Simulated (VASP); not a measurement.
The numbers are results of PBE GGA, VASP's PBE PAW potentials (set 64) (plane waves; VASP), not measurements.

Input for VASP

KPOINTS:
```
Automatic mesh
0
Gamma
 20 20 20
```

POSCAR:
```
V
1
   -1.5281820000     1.5281820000     1.5281820000
    1.5281820000    -1.5281820000     1.5281820000
    1.5281820000     1.5281820000    -1.5281820000
V
1
Direct
  0.0000000000   0.0000000000   0.0000000000
```

### INCAR
```
# general
SYSTEM   =  V
PREC     =  Accurate
ENCUT    =  300   # plane-wave cut-off (eV)
LREAL    =  .False.
LASPH    =  .True.

# electronic loop
EDIFF    =  1E-6
NELM     =  100
ALGO     =  Normal   # blocked Davidson
LMAXMIX  =  4

# smearing
ISMEAR   =  0
SIGMA    =  0.136   # width (eV)

# functional
GGA      =  PE

# ions
ISIF     =  2

# output
LWAVE    =  .False.
LCHARG   =  .False.
```

POTCAR, in this order: V_sv (PBE.64 set). Program: vasp_std.

The resulting files:

### OSZICAR
```
       N       E                     dE             d eps       ncg     rms          rms(c)
DAV:   1     0.520873240523E+02    0.52087E+02   -0.56262E+03  5224   0.966E+02
DAV:   2    -0.956944118020E+01   -0.61657E+02   -0.60121E+02  5322   0.284E+02
DAV:   3    -0.104660054862E+02   -0.89656E+00   -0.88273E+00  5362   0.389E+01
DAV:   4    -0.104710973699E+02   -0.50919E-02   -0.50308E-02  5200   0.276E+00
DAV:   5    -0.104711286139E+02   -0.31244E-04   -0.31244E-04  5324   0.236E-01    0.167E+01
DAV:   6    -0.900945120418E+01    0.14617E+01   -0.63209E+00  5144   0.363E+01    0.136E+00
DAV:   7    -0.898967151375E+01    0.19780E-01   -0.19864E-02  5148   0.220E+00    0.844E-01
DAV:   8    -0.898129216334E+01    0.83794E-02   -0.63702E-03  5170   0.126E+00    0.566E-02
DAV:   9    -0.898132309172E+01   -0.30928E-04   -0.89255E-05  5140   0.142E-01    0.263E-02
DAV:  10    -0.898132575980E+01   -0.26681E-05   -0.82939E-06  5206   0.441E-02    0.138E-03
DAV:  11    -0.898132400676E+01    0.17530E-05   -0.13655E-07  2574   0.592E-03    0.153E-03
DAV:  12    -0.898132324590E+01    0.76086E-06   -0.20001E-08  2562   0.212E-03
   1 F= -.89813232E+01 E0= -.89727225E+01  d E =-.172014E-01
```

File OUTCAR:
```
------------------------ aborting loop because EDIFF is reached ----------------------------------------
  FORCE on cell =-STRESS in cart. coord.  units (eV):
  Direction    XX          YY          ZZ          XY          YZ          ZX
  --------------------------------------------------------------------------------------
  Total       -0.8760905     -0.8760905     -0.8760905     -0.0000000      0.0000000     -0.0000000
  in kB      -98.3273494    -98.3273494    -98.3273494     -0.0000000      0.0000000     -0.0000000
  external PRESSURE =     -98.3273494 kB  Pullay stress =       0.0000000 kB
  volume of cell :       14.28
      direct lattice vectors                 reciprocal lattice vectors
    -1.528182000  1.528182000  1.528182000     0.000000000  0.327186160  0.327186160
     1.528182000 -1.528182000  1.528182000     0.327186160  0.000000000  0.327186160
     1.528182000  1.528182000 -1.528182000     0.327186160  0.327186160  0.000000000
 POSITION                                       TOTAL-FORCE (eV/Angst)
 -----------------------------------------------------------------------------------
      0.00000      0.00000      0.00000         0.000000     -0.000000      0.000000
 -----------------------------------------------------------------------------------
    total drift:                               -0.000000      0.000000     -0.000000
  FREE ENERGIE OF THE ION-ELECTRON SYSTEM (eV)
  ---------------------------------------------------
  free  energy   TOTEN  =        -8.9813232459 eV

  energy  without entropy=       -8.9641218220  energy(sigma->0) =       -8.97272253
```
(Selected blocks of OUTCAR.)

### OUTCAR
```
 val. band max:        9.0107107632   @ k =   0.2000   0.0500   0.0000

 cond. band min:       9.0134460720   @ k =  -0.3500   0.4000   0.1500


 Fermi energy:         9.0133017432

 k-point     1 :       0.0000    0.0000    0.0000
  band No.  band energies     occupation
      1     -54.7607      2.00000
      2     -28.1654      2.00000
      3     -28.1654      2.00000
      4     -28.1654      2.00000
      5       2.5455      2.00000
      6       9.4088      0.00004
      7       9.4088      0.00004
      8       9.4088      0.00004
      9      11.2766      0.00000
     10      11.2766      0.00000

 k-point     2 :       0.0500    0.0000    0.0000
  band No.  band energies     occupation
      1     -54.7570      2.00000
      2     -28.1844      2.00000
      3     -28.1712      2.00000
      4     -28.1654      2.00000
      5       2.6417      2.00000
      6       9.3691      0.00022
      7       9.4010      0.00006
      8       9.4754      0.00000
      9      11.2305      0.00000
     10      11.2792      0.00000

 k-point     3 :       0.1000    0.0000    0.0000
  band No.  band energies     occupation
      1     -54.7459      2.00000
      2     -28.2390      2.00000
      3     -28.1883      2.00000
      4     -28.1656      2.00000
      5       2.9247      2.00000
      6       9.2556      0.01176
      7       9.3670      0.00024
      8       9.6719      0.00000
      9      11.1175      0.00000
     10      11.2882      0.00000

 k-point     4 :       0.1500    0.0000    0.0000
  band No.  band energies     occupation
      1     -54.7287      2.00000
      2     -28.3242      2.00000
      3     -28.2143      2.00000
      4     -28.1657      2.00000
      5       3.3759      2.00000
      6       9.0836      0.46471
      7       9.2825      0.00513
      8       9.9883      0.00000
      9      11.0017      0.00000
     10      11.3063      0.00000

 k-point     5 :       0.2000    0.0000    0.0000
...
```

At this cut-off the stress carries a Pulay error, which pulls relaxed volumes low.

The structure is bcc V from a computed database's entry, with the cell scaled. It is stretched beyond its PBE equilibrium volume, which is the main cause of the large negative pressure. How it stands against other phases isn't given here. The cell was not relaxed at this level. The run is not spin-polarised, so no magnetic state was tried.
